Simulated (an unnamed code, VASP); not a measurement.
# BeCo3B: VASP beside the unnamed code

One calculation is typed for both programs; each brings its own data sets. How far apart do they land? The cell is taken from a series of runs on this material, whose earlier steps may have relaxed, scaled, displaced or heated it; both programs get it as it stands.

Method: plane waves, with VASP 6.6.1 beside it; PBE, in the unnamed code.

### 1. The starting structure

It takes space group Pm-3m (No. 221, cubic). The conventional cell has a = 3.364 Å, b = 3.364 Å, c = 3.364 Å, α = 90.00°, β = 90.00°, γ = 90.00°. Nearest to Co lie 2 B at 1.68 Å and 4 Be at 2.38 Å and 8 Co at 2.38 Å. Nearest to B lie 6 Co at 1.68 Å. Nearest to Be lie 12 Co at 2.38 Å. Farther neighbours are not listed.

Structure file:

```xyz
5
Lattice="3.3640 0.0000 0.0000 0.0000 3.3640 0.0000 0.0000 0.0000 3.3640" Properties=species:S:1:pos:R:3 pbc="T T T"
Co    1.6820    1.6820    0.0000
Co    1.6820    0.0000    1.6820
Co    0.0000    1.6820    1.6820
B     1.6820    1.6820    1.6820
Be    0.0000    0.0000    0.0000
```

### 2. VASP: relaxation of cell and atoms, PBE

The relaxed volume is the usual yardstick between codes: in a stiff, nearly cubic crystal its relative difference is about their pressure difference at one cell divided by the bulk modulus.

Lines of VASP's logs that name or quote its potential files are left out.

The input, INCAR:

```
SYSTEM = BeCo3B
  PREC = Accurate
  ENCUT = 600
  EDIFF = 1E-6
  ISMEAR = -1
  SIGMA = 0.05
  LREAL = .FALSE.
  LASPH = .TRUE.
  NELM = 150
  ALGO = Normal
  ISIF = 3
  LWAVE = .FALSE.
  LCHARG = .FALSE.
  ISPIN = 2
  MAGMOM = 2 2 2 0 0
  LORBIT = 11
  LMAXMIX = 4
  GGA = PE
  IBRION = 2
  NSW = 90
  EDIFFG = -0.015
```

The input, POSCAR:

```
BeCo3B
1.0
    3.3640000000      0.0000000000      0.0000000000
    0.0000000000      3.3640000000      0.0000000000
    0.0000000000      0.0000000000      3.3640000000
Co B Be
3 1 1
Direct
    0.5000000000      0.5000000000      0.0000000000
    0.5000000000      0.0000000000      0.5000000000
    0.0000000000      0.5000000000      0.5000000000
    0.5000000000      0.5000000000      0.5000000000
    0.0000000000      0.0000000000      0.0000000000
```

The input, KPOINTS:

```
Automatic mesh
0
G
  8 8 8
  0 0 0
```

PAW data sets: Co, B and Be (PBE family, release 64).

The run is started by

```
$ mpirun -np 1 vasp_std > vasp.out
```

Numbers of over 12 decimals in the logs are rounded to 6 here.

Output:

```text
[banner, memory and clock lines left out]
POSCAR found type information on POSCAR CoB Be
 POSCAR found :  3 types and       5 ions
 LDA part: xc-table for (Slater+PW92), standard interpolation
 POSCAR, INCAR and KPOINTS ok, starting setup
 FFT: planning ... GRIDC
 FFT: planning ... GRID_SOFT
 FFT: planning ... GRID
 WAVECAR not read
 entering main loop
N       E                     dE             d eps       ncg     rms          rms(c)
DAV:   1     0.230890866562E+03    0.23089E+03   -0.16622E+04  3252   0.208E+03
DAV:   2    -0.184159730401E+02   -0.24931E+03   -0.23396E+03  3227   0.371E+02
DAV:   3    -0.352826022341E+02   -0.16867E+02   -0.16270E+02  3761   0.126E+02
DAV:   4    -0.356305190234E+02   -0.34792E+00   -0.34729E+00  3411   0.179E+01
DAV:   5    -0.356403992837E+02   -0.98803E-02   -0.98800E-02  4615   0.259E+00    0.414E+01
DAV:   6    -0.305539297785E+02    0.50865E+01   -0.53688E+01  4025   0.130E+02    0.126E+01
DAV:   7    -0.281825568779E+02    0.23714E+01   -0.18018E+01  3710   0.760E+01    0.924E+00
DAV:   8    -0.278729956326E+02    0.30956E+00   -0.71085E-01  3942   0.138E+01    0.350E+00
DAV:   9    -0.278302329328E+02    0.42763E-01   -0.98239E-02  4659   0.417E+00    0.192E+00
DAV:  10    -0.278292491481E+02    0.98378E-03   -0.26210E-02  4127   0.254E+00    0.620E-01
DAV:  11    -0.278341795501E+02   -0.49304E-02   -0.11380E-02  4139   0.164E+00    0.165E-01
DAV:  12    -0.278344994942E+02   -0.31994E-03   -0.16651E-03  3681   0.471E-01    0.742E-02
DAV:  13    -0.278345315664E+02   -0.32072E-04   -0.96775E-05  4122   0.143E-01    0.304E-02
DAV:  14    -0.278345315679E+02   -0.15161E-08   -0.22265E-05  4367   0.630E-02    0.820E-03
DAV:  15    -0.278345315483E+02    0.19682E-07   -0.23193E-06  2732   0.203E-02
   1 F= -.27834532E+02 E0= -.27819586E+02  d E =-.278345E+02  mag=     0.0006
[...]
2 F= -.27992330E+02 E0= -.27943269E+02  d E =-.157799E+00  mag=     0.0000
[...]
3 F= -.31015247E+02 E0= -.30988198E+02  d E =-.318072E+01  mag=     0.0001
[...]
4 F= -.31024199E+02 E0= -.30997783E+02  d E =-.318967E+01  mag=     0.0005
       N       E                     dE             d eps       ncg     rms          rms(c)
DAV:   1    -0.310456334300E+02   -0.21434E-01   -0.21868E-01  3220   0.728E+00    0.120E+00
DAV:   2    -0.310484744421E+02   -0.28410E-02   -0.21356E-01  3628   0.825E+00    0.106E+00
DAV:   3    -0.310258649668E+02    0.22609E-01   -0.70250E-02  3572   0.482E+00    0.189E-01
DAV:   4    -0.310253426839E+02    0.52228E-03   -0.15450E-03  3255   0.344E-01    0.442E-02
DAV:   5    -0.310253176429E+02    0.25041E-04   -0.70898E-05  4549   0.110E-01    0.135E-02
DAV:   6    -0.310253158915E+02    0.17514E-05   -0.82506E-06  3254   0.243E-02    0.537E-03
DAV:   7    -0.310253154576E+02    0.43395E-06   -0.80900E-07  1673   0.115E-02
   5 F= -.31025315E+02 E0= -.30999236E+02  d E =-.319078E+01  mag=     0.0035
[... lines that VASP prints between these steps are left out, but for these:]
 ZBRENT: interpolating
 ZBRENT: interpolating
 reached required accuracy - stopping structural energy minimisation
```

OUTCAR, selected parts (step 2):

```text
 ion  position               nearest neighbor table
   1  0.500  0.500  0.000-   4 1.68   4 1.68   2 2.38   5 2.38   2 2.38   3 2.38   3 2.38   2 2.38
                             5 2.38   2 2.38   3 2.38   5 2.38   3 2.38   5 2.38
   2  0.500  0.000  0.500-   4 1.68   4 1.68   1 2.38   5 2.38   1 2.38   5 2.38   1 2.38   3 2.38
                             3 2.38   1 2.38   3 2.38   5 2.38   5 2.38   3 2.38
   3  0.000  0.500  0.500-   4 1.68   4 1.68   1 2.38   5 2.38   1 2.38   5 2.38   2 2.38   5 2.38
                             5 2.38   1 2.38   2 2.38   2 2.38   1 2.38   2 2.38
   4  0.500  0.500  0.500-   1 1.68   2 1.68   3 1.68   1 1.68   2 1.68   3 1.68
   5  0.000  0.000  0.000-   1 2.38   2 2.38   3 2.38   2 2.38   3 2.38   1 2.38   3 2.38   3 2.38
                             1 2.38   2 2.38   2 2.38   1 2.38

The overall configuration has the point symmetry O_h .

----------------------------------------------------------------------------------------

  volume of cell :      38.0687

  direct lattice vectors                    reciprocal lattice vectors
     3.364000000  0.000000000  0.000000000     0.297265161  0.000000000  0.000000000
     0.000000000  3.364000000  0.000000000     0.000000000  0.297265161  0.000000000
     0.000000000  0.000000000  3.364000000     0.000000000  0.000000000  0.297265161

[...]
4       4.4171      1.00000
      5       4.4707      1.00000
      6       5.1344      1.00000
      7       5.3598      1.00000
      8       5.4613      1.00000
      9       5.7298      1.00000
     10       5.8531      1.00000
     11       6.9064      1.00000
     12       6.9863      1.00000
     13       7.1980      1.00000
     14       7.3088      0.99996
     15       7.5255      0.99718
     16       7.6999      0.91534
     17       8.1025      0.00344
     18       8.9964      0.00000
     19       9.3355      0.00000
     20      12.2853      0.00000
     21      12.9045      0.00000
     22      13.6504      0.00000
     23      14.4264      0.00000

 k-point    18 :       0.3750    0.1250    0.1250
  band No.  band energies     occupation
      1      -1.4907      1.00000
      2       2.1068      1.00000
      3       3.6628      1.00000
      4       4.2426      1.00000
      5       4.3585      1.00000
      6       4.8708      1.00000
      7       5.4170      1.00000
      8       5.4709      1.00000
      9       5.5455      1.00000
     10       6.1184      1.00000
     11       6.7441      1.00000
     12       6.9391      1.00000
     13       6.9784      1.00000
     14       7.2612      0.99999
     15       7.4754      0.99896
     16       7.5967      0.98841
     17       7.9729      0.04402
     18       9.4665      0.00000
     19      10.0568      0.00000
     20      12.1539      0.00000
     21      12.2571      0.00000
     22      14.0943      0.00000
     23      14.5233      0.00000

 k-point    19 :       0.5000    0.1250    0.1250
  band No.  band energies     occupation
      1      -1.1851      1.00000
      2       1.6851      1.00000
      3       3.9910      1.00000
      4       4.1792      1.00000
      5       4.2417      1.00000
      6       4.5435      1.00000
      7       5.4566      1.00000
      8       5.4855      1.00000
      9       5.4920      1.00000
     10       6.2944      1.00000
     11       6.7267      1.00000
     12       6.8250      1.00000
     13       6.8792      1.00000
     14       7.2805      0.99998
     15       7.4540      0.99932
     16       7.5217      0.99739
     17       7.9151      0.12749
     18       9.7061      0.00000
     19      10.5505      0.00000
     20      11.7447      0.00000
     21      12.0830      0.00000
     22      14.2647      0.00000
     23      14.5617      0.00000

 k-point    20 :       0.2500    0.2500    0.1250
  band No.  band energies     occupation
      1      -1.6353      1.00000
      2       2.7293      1.00000
      3       3.3761      1.00000
      4       3.9811      1.00000
      5       4.2877      1.00000
      6       5.3027      1.00000
      7       5.3139      1.00000
      8       5.5683      1.00000
      9       5.5721      1.00000
     10       5.9245      1.00000
     11       6.7960      1.00000
     12       6.9187      1.00000
     13       7.0989      1.00000
     14       7.4271      0.99961
     15       7.4516      0.99936
     16       7.6310      0.97722
     17       8.0493      0.00989
     18       8.8664      0.00000
     19       9.6944      0.00000
     20      11.8017      0.00000
     21      12.9253      0.00000
     22      13.7136      0.00000
     23      14.8175      0.00000

 [... further k-points ...]

------------------------ aborting loop because EDIFF is reached ----------------------------------------

  FORCE on cell =-STRESS in cart. coord.  units (eV):
  Direction    XX          YY          ZZ          XY          YZ          ZX
  --------------------------------------------------------------------------------------
  augment   465.13644   465.13644   465.13644     0.00000    -0.00000    -0.00000
  -------------------------------------------------------------------------------------
  Total        0.0235588      0.0235588      0.0235588      0.0000000      0.0000000     -0.0000000
  in kB        0.7448003      0.7448003      0.7448003      0.0000000      0.0000000     -0.0000000
  external PRESSURE =       0.7448003 kB  Pullay stress =       0.0000000 kB

 VOLUME and BASIS-vectors are now :
 -----------------------------------------------------------------------------
  energy-cutoff  :      600.00
  volume of cell :       50.68
      direct lattice vectors                 reciprocal lattice vectors
     3.700622602  0.000000000 -0.000000000     0.270224799 -0.000000000 -0.000000000
     0.000000000  3.700622602 -0.000000000    -0.000000000  0.270224799 -0.000000000
     0.000000000  0.000000000  3.700622602     0.000000000  0.000000000  0.270224799

 POSITION                                       TOTAL-FORCE (eV/Angst)
 -----------------------------------------------------------------------------------
      1.85031      1.85031     -0.00000        -0.000000     -0.000000      0.000000
      1.85031      0.00000      1.85031         0.000000      0.000000      0.000000
      0.00000      1.85031      1.85031         0.000000      0.000000      0.000000
      1.85031      1.85031      1.85031        -0.000000     -0.000000      0.000000
      0.00000      0.00000      0.00000        -0.000000     -0.000000      0.000000
 -----------------------------------------------------------------------------------
    total drift:                                0.000000      0.000000      0.000000

  FREE ENERGIE OF THE ION-ELECTRON SYSTEM (eV)
  ---------------------------------------------------
  free  energy   TOTEN  =       -31.0253154576 eV

  energy  without entropy=      -30.9731566558  energy(sigma->0) =      -30.99923606

 reached required accuracy - stopping structural energy minimisation

 total charge
# of ion       s       p       d       tot
------------------------------------------
    1        0.464   0.608   7.416   8.488
    2        0.464   0.608   7.416   8.488
    3        0.464   0.608   7.416   8.488
    4        0.842   1.363   0.000   2.204
    5        0.351   0.438   0.000   0.789
--------------------------------------------------
tot          2.584   3.625  22.247  28.456

 magnetization (x)
# of ion       s       p       d       tot
------------------------------------------
    1       -0.000  -0.000   0.001   0.001
    2       -0.000  -0.000   0.001   0.001
    3       -0.000  -0.000   0.001   0.001
    4       -0.000  -0.000   0.000  -0.000
    5       -0.000  -0.000   0.000  -0.000
--------------------------------------------------
tot         -0.000  -0.000   0.003   0.003

[... 4 further parts left out ...]
```

CONTCAR:

```
BeCo3B
   1.00000000000000
     3.7006226015585102    0.0000000000000000   -0.0000000000000000
     0.0000000000000000    3.7006226015585102   -0.0000000000000000
     0.0000000000000000    0.0000000000000000    3.7006226015585102
  Co              B               Be
     3     1     1
Direct
     0.5000000000000000    0.5000000000000000    0.0000000000000000
     0.5000000000000000    0.0000000000000000    0.5000000000000000
     0.0000000000000000    0.5000000000000000    0.5000000000000000
     0.5000000000000000    0.5000000000000000    0.5000000000000000
     0.0000000000000000    0.0000000000000000    0.0000000000000000
```

[end of part 1 of 2]

[Lines on the potential files, build, host, timing and source positions are cut from VASP's logs without a mark.]

[Logs are printed without paths, hosts, clocks, repeated set-up lines and the standing remarks that a program may print on its own settings, such as how far it seeks lower states.]

[Hosts, paths, dates, database ids (printed as entryN), source tags and the programs' standing remarks are cut or masked in the printed files.]

[VASP runs that did not converge can be left out without a line of their own.]
